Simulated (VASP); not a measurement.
Computed with revTPSS meta-GGA, VASP's PBE PAW potentials (set 64) (plane waves; VASP).

VASP input:

INCAR:
```
# general
SYSTEM   =  MgSe
PREC     =  Accurate
ENCUT    =  520   # plane-wave cut-off (eV)
LREAL    =  .FALSE.
LASPH    =  .TRUE.   # aspherical one-centre terms

# electronic loop
EDIFF    =  1E-7
NELM     =  100
ALGO     =  Normal   # blocked Davidson
LMAXMIX  =  4
LMIXTAU  =  .TRUE.

# smearing
ISMEAR   =  -5   # tetrahedra, Bloechl

# functional
METAGGA  =  RTPSS

# ions
ISIF     =  2   # forces and stress, cell fixed

# output
LWAVE    =  .FALSE.
LCHARG   =  .FALSE.
LORBIT   =  11
NEDOS    =  601
```

File KPOINTS:
```
Automatic mesh
0
Gamma
9 9 9
0 0 0
```

POSCAR:
```
MgSe
1
   -0.0000000000     2.7394167369     2.7394167369
    2.7394167369    -0.0000000000     2.7394167369
    2.7394167369     2.7394167369     0.0000000000
Mg Se
1 1
Direct
  0.0000000000   0.0000000000   0.0000000000
  0.5000000000   0.5000000000   0.5000000000
```

KPOINTS_OPT:
```
k-points along high-symmetry lines
10
Line-mode
Reciprocal
  0.000000   0.000000   0.000000 ! GAMMA
  0.500000  -0.000000   0.500000 ! X

  0.500000  -0.000000   0.500000 ! X
  0.625000   0.250000   0.625000 ! U

  0.375000   0.375000   0.750000 ! K
  0.000000   0.000000   0.000000 ! GAMMA

  0.000000   0.000000   0.000000 ! GAMMA
  0.500000   0.500000   0.500000 ! L

  0.500000   0.500000   0.500000 ! L
  0.500000   0.250000   0.750000 ! W

  0.500000   0.250000   0.750000 ! W
  0.500000  -0.000000   0.500000 ! X
```

POTCAR, in this order: Mg Se (PBE.64 set). Program: vasp_std.

The resulting files:

File OSZICAR:
```
       N       E                     dE             d eps       ncg     rms          rms(c)
DAV:   1     0.423324190928E+02    0.42332E+02   -0.38859E+03   584   0.907E+02
DAV:   2     0.139254186458E+01   -0.40940E+02   -0.40236E+02   760   0.160E+02
DAV:   3    -0.159839316598E+01   -0.29909E+01   -0.29707E+01   824   0.507E+01
DAV:   4    -0.164255061650E+01   -0.44157E-01   -0.44157E-01   952   0.646E+00
DAV:   5    -0.164280626612E+01   -0.25565E-03   -0.25565E-03   904   0.308E-01    0.324E+00
DAV:   6    -0.162834433659E+01    0.14462E-01   -0.41904E+00   560   0.324E+01    0.189E+00
DAV:   7    -0.153598674177E+01    0.92358E-01   -0.10712E+00   672   0.950E+00    0.101E+00
DAV:   8    -0.166553529261E+01   -0.12955E+00   -0.38952E-01   560   0.729E+00    0.809E-01
DAV:   9    -0.170681327069E+01   -0.41278E-01   -0.86603E-03   808   0.106E+00    0.534E-01
DAV:  10    -0.177474112879E+01   -0.67928E-01   -0.45808E-02   560   0.274E+00    0.993E-02
DAV:  11    -0.175935026788E+01    0.15391E-01   -0.15490E-02   560   0.157E+00    0.149E-01
DAV:  12    -0.177683714579E+01   -0.17487E-01   -0.84768E-03   576   0.119E+00    0.149E-01
DAV:  13    -0.177680014165E+01    0.37004E-04   -0.46349E-04   744   0.141E-01    0.874E-02
DAV:  14    -0.177679295314E+01    0.71885E-05   -0.16663E-04   648   0.120E-01    0.322E-02
DAV:  15    -0.177683079775E+01   -0.37845E-04   -0.50832E-05   576   0.714E-02    0.254E-02
DAV:  16    -0.177683075349E+01    0.44253E-07   -0.34501E-05   592   0.387E-02    0.313E-03
DAV:  17    -0.177684130072E+01   -0.10547E-04   -0.68147E-06   576   0.310E-02    0.280E-03
DAV:  18    -0.177684137485E+01   -0.74125E-07   -0.10431E-07   864   0.333E-03
   1 F= -.17768414E+01 E0= -.17768414E+01  d E =0.000000E+00
       N       E                     dE             ncg
       N       E                     dE             ncg
```

### OUTCAR
```
------------------------ aborting loop because EDIFF is reached ----------------------------------------
  FORCE on cell =-STRESS in cart. coord.  units (eV):
  Direction    XX          YY          ZZ          XY          YZ          ZX
  --------------------------------------------------------------------------------------
  Total       -0.0012953     -0.0012953     -0.0012953     -0.0000000      0.0000000      0.0000000
  in kB       -0.0504737     -0.0504737     -0.0504737     -0.0000000      0.0000000      0.0000000
  external PRESSURE =      -0.0504737 kB  Pullay stress =       0.0000000 kB
  volume of cell :       41.12
      direct lattice vectors                 reciprocal lattice vectors
     0.000000000  2.739416737  2.739416737    -0.182520605  0.182520605  0.182520605
     2.739416737  0.000000000  2.739416737     0.182520605 -0.182520605  0.182520605
     2.739416737  2.739416737  0.000000000     0.182520605  0.182520605 -0.182520605
 POSITION                                       TOTAL-FORCE (eV/Angst)
 -----------------------------------------------------------------------------------
      0.00000      0.00000      0.00000         0.000000      0.000000      0.000000
      2.73942      2.73942      2.73942        -0.000000     -0.000000     -0.000000
 -----------------------------------------------------------------------------------
    total drift:                                0.000000     -0.000000      0.000000
  FREE ENERGIE OF THE ION-ELECTRON SYSTEM (eV)
  ---------------------------------------------------
  free  energy   TOTEN  =        -1.7768413748 eV

  energy  without entropy=       -1.7768413748  energy(sigma->0) =       -1.77684137

 total charge

# of ion       s       p       d       tot
------------------------------------------
    1        0.134   0.115   0.032   0.281
    2        1.423   2.523   0.011   3.956
--------------------------------------------------
tot          1.557   2.638   0.043   4.238
```
(Selected blocks of OUTCAR.)

File OUTCAR:
```
 val. band max:        2.9935634458   @ k =   0.0000   0.0000   0.0000

 cond. band min:       5.1904186720   @ k =   0.4444   0.4444   0.0000


 Fermi energy:         3.0123711691

 k-point     1 :       0.0000    0.0000    0.0000
  band No.  band energies     occupation
      1     -10.0579      2.00000
      2       2.9936      2.00000
      3       2.9936      2.00000
      4       2.9936      2.00000
      5       5.8606      0.00000
      6      10.6504      0.00000
      7      10.6504      0.00000
      8      10.6504      0.00000

 k-point     2 :       0.1111    0.0000    0.0000
  band No.  band energies     occupation
      1      -9.9524      2.00000
      2       2.0076      2.00000
      3       2.9135      2.00000
      4       2.9135      2.00000
      5       6.6619      0.00000
      6      10.2884      0.00000
      7      10.8533      0.00000
      8      10.8533      0.00000

 k-point     3 :       0.2222    0.0000    0.0000
  band No.  band energies     occupation
      1      -9.6621      2.00000
      2       0.4038      2.00000
      3       2.7279      2.00000
      4       2.7279      2.00000
      5       7.3167      0.00000
      6      10.5226      0.00000
      7      10.5226      0.00000
      8      10.6240      0.00000

 k-point     4 :       0.3333    0.0000    0.0000
  band No.  band energies     occupation
      1      -9.2789      2.00000
      2      -0.9835      2.00000
      3       2.5409      2.00000
      4       2.5409      2.00000
      5       7.1862      0.00000
      6       9.8025      0.00000
      7       9.8025      0.00000
      8      11.8168      0.00000

 k-point     5 :       0.4444    0.0000    0.0000
  band No.  band energies     occupation
      1      -8.9848      2.00000
      2      -1.8059      2.00000
      3       2.4298      2.00000
      4       2.4298      2.00000
      5       7.0059      0.00000
      6       9.4012      0.00000
      7       9.4012      0.00000
...
```

The compound is MgSe in the rock salt structure. It was relaxed first.
